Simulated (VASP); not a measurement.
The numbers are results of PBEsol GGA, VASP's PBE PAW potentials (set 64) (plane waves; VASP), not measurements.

A VASP calculation is set up with these files.

### KPOINTS
```
Automatic
0
Gamma
 1 1 1
0 0 0
```

POSCAR:
```
Cu atom
1
   12.0000000000     0.0000000000     0.0000000000
    0.0000000000    12.5000000000     0.0000000000
    0.0000000000     0.0000000000    13.0000000000
Cu
1
Direct
  0.0000000000   0.0000000000   0.0000000000
```

### INCAR
```
# general
SYSTEM  = Cu atom
PREC    = Normal
ENCUT   = 520
LREAL   = F
LASPH   = T
ISYM    = 0

# electronic loop
EDIFF   = 1E-6
NELM    = 200
ALGO    = All
LMAXMIX = 4

# smearing
ISMEAR  = 0
SIGMA   = 0.01

# functional
GGA     = PS

# spin
ISPIN   = 2
MAGMOM  = 1
NUPDOWN = 1

# output
LWAVE   = F
LCHARG  = F
LORBIT  = 10
```

POTCAR, in this order: Cu (PBE.64 set). Program: vasp_gam. Read from the step before: WAVECAR.

The resulting files:

### OSZICAR
```
       N       E                     dE             d eps       ncg     rms           ort
SDA:   1    -0.275235056597E+00   -0.27524E+00    0.00000E+00    10   0.879E-02   0.000E+00
CGA:   2    -0.275949160452E+00   -0.71410E-03   -0.71254E-03    10   0.392E-02  -0.138E-05
CGA:   3    -0.276754985574E+00   -0.80583E-03   -0.80562E-03    10   0.244E-03   0.809E-05
CGA:   4    -0.276849854769E+00   -0.94869E-04   -0.94854E-04    10   0.106E-03   0.233E-06
CGA:   5    -0.276860201243E+00   -0.10346E-04   -0.10272E-04    10   0.484E-04  -0.620E-06
CGA:   6    -0.276874407131E+00   -0.14206E-04   -0.14153E-04    10   0.784E-05   0.520E-06
CGA:   7    -0.276877641680E+00   -0.32345E-05   -0.32508E-05    10   0.720E-05  -0.827E-07
CGA:   8    -0.276878300367E+00   -0.65869E-06   -0.63006E-06    10   0.665E-06  -0.203E-06
   1 F= -.27687830E+00 E0= -.27687830E+00  d E =-.873040E-18  mag=     1.0000
```

OUTCAR:
```
------------------------ aborting loop because EDIFF is reached ----------------------------------------
  FORCE on cell =-STRESS in cart. coord.  units (eV):
  Direction    XX          YY          ZZ          XY          YZ          ZX
  --------------------------------------------------------------------------------------
  Total       -0.0153308     -0.0004335     -0.0042806     -0.0000015      0.0000005      0.0000001
  in kB       -0.0125962     -0.0003562     -0.0035171     -0.0000012      0.0000004      0.0000001
  external PRESSURE =      -0.0054898 kB  Pullay stress =       0.0000000 kB
  volume of cell :     1950.00
      direct lattice vectors                 reciprocal lattice vectors
    12.000000000  0.000000000  0.000000000     0.083333333  0.000000000  0.000000000
     0.000000000 12.500000000  0.000000000     0.000000000  0.080000000  0.000000000
     0.000000000  0.000000000 13.000000000     0.000000000  0.000000000  0.076923077
 POSITION                                       TOTAL-FORCE (eV/Angst)
 -----------------------------------------------------------------------------------
      0.00000      0.00000      0.00000        -0.000000      0.000000     -0.000000
 -----------------------------------------------------------------------------------
    total drift:                               -0.000000      0.000000     -0.000000
  FREE ENERGIE OF THE ION-ELECTRON SYSTEM (eV)
  ---------------------------------------------------
  free  energy   TOTEN  =        -0.2768783004 eV

  energy  without entropy=       -0.2768783004  energy(sigma->0) =       -0.27687830

 total charge

# of ion       s       p       d       tot
------------------------------------------
    1        0.353   0.000   9.433   9.786

 magnetization (x)

# of ion       s       p       d       tot
------------------------------------------
    1        0.353   0.000  -0.045   0.308
```
(Selected blocks of OUTCAR.)

The atom has a full 3d shell and one unpaired 4s electron, the configuration of copper's ground state.

The cell is a free atom in a box.
